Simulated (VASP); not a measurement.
# SiH₄Te: constrained RPA: how the levels kept from screening move one pair's Coulomb integrals

SiH₄Te, molecule in box, 6 atoms in the cell. PBE, constrained RPA for the effective Coulomb interaction; PAW potentials Si_GW, Te_GW, H_GW (PBE set).

Room added around the molecule (Å): 8; Target states: HOMO and LUMO; Empty bands asked for: 401; Cutoff of the response function (eV): 80.

## Input

INCAR.step1:
```
SYSTEM = SiTeH4
ENCUT = 420 ; PREC = Accurate
ISMEAR = -1 ; SIGMA = 0.02
LASPH = .TRUE. ; EDIFF = 1E-7
GGA = PE ; ALGO = Normal
NELM = 150 ; LWAVE = .TRUE.
LCHARG = .FALSE.
```

INCAR.step2, as INCAR.step1 but for:
```
- NELM = 150
+ NELM = 40
+ NELMIN = 12
+ NBANDS = 408
+ LOPTICS = .TRUE.
```

INCAR.step3:
```
SYSTEM = SiTeH4
ENCUT = 420 ; PREC = Accurate
ISMEAR = -1 ; SIGMA = 0.02
LASPH = .TRUE. ; GGA = PE
ALGO = CRPA ; NBANDS = 408
ENCUTGW = 80 ; PRECFOCK = Fast
LOCALIZED_BASIS = BLOCH ; LWAVE = .FALSE.
LCHARG = .FALSE. ; NTARGET_STATES = 7 8
```

INCAR.step4, as INCAR.step3 but for:
```
+ NCRPA_BANDS = 7 8
```

INCAR.step5 to INCAR.step6 change the same tag again: NCRPA_BANDS = 6 7 8 9, 5 6 7 8 9 10.

KPOINTS:
```
k-points
0
Gamma
  1 1 1
```

POSCAR:
```
SiTeH4
1.0
   11.3000000000      0.0000000000      0.0000000000
    0.0000000000     10.4300000000      0.0000000000
    0.0000000000      0.0000000000     11.3100000000
Si Te H
1 1 4
Direct
    0.4828672500      0.5098849500      0.4477497800
    0.4997433600      0.6124640500      0.6462201600
    0.5428407100      0.3833461100      0.4449911600
    0.3538849600      0.4929434400      0.4286339500
    0.5329557500      0.5930393100      0.3537798400
    0.6461150400      0.6166538900      0.6367506600
```

Commands (each step's output is kept before the next begins):
```
cat potpaw_PBE.64/Si_GW/POTCAR potpaw_PBE.64/Te_GW/POTCAR potpaw_PBE.64/H_GW/POTCAR > POTCAR
cp INCAR.step1 INCAR
mpirun -np 4 vasp_std > vasp.out
cp INCAR.step2 INCAR
mpirun -np 4 vasp_std > vasp.out
cp INCAR.step3 INCAR
mpirun -np 4 vasp_std > vasp.out
rm WFULL*.tmp
cp INCAR.step4 INCAR
mpirun -np 4 vasp_std > vasp.out
rm WFULL*.tmp
cp INCAR.step5 INCAR
mpirun -np 4 vasp_std > vasp.out
rm WFULL*.tmp
cp INCAR.step6 INCAR
mpirun -np 4 vasp_std > vasp.out
```

## Result

- Smallest screened Coulomb mean in the table (eV): 5.95
- Largest (eV): 6.07

The same integrals with different levels kept from screening:

| Transitions left out of the screening | Number of target states | Screened Coulomb mean (eV) | Screened exchange between states (eV) | Bare exchange between states (eV) |
|---|---|---|---|---|
| nothing | 2 | 5.95 | 0.14 | 0.23 |
| HOMO and LUMO (bands 7 to 8) | 2 | 5.95 | 0.17 | 0.23 |
| HOMO-1 to LUMO+1 (bands 6 to 9) | 2 | 6.04 | 0.17 | 0.23 |
| HOMO-2 to LUMO+2 (bands 5 to 10) | 2 | 6.07 | 0.17 | 0.23 |

Target levels:

| Band | Energy (eV) | Occupation |
|---|---|---|
| 7 | -5.10 | 1.00 |
| 8 | -1.18 | 0.00 |

VASP 6.6.1 took 262 s on 4 cores (AMD EPYC 7R43 (Zen 3)), a shared host.
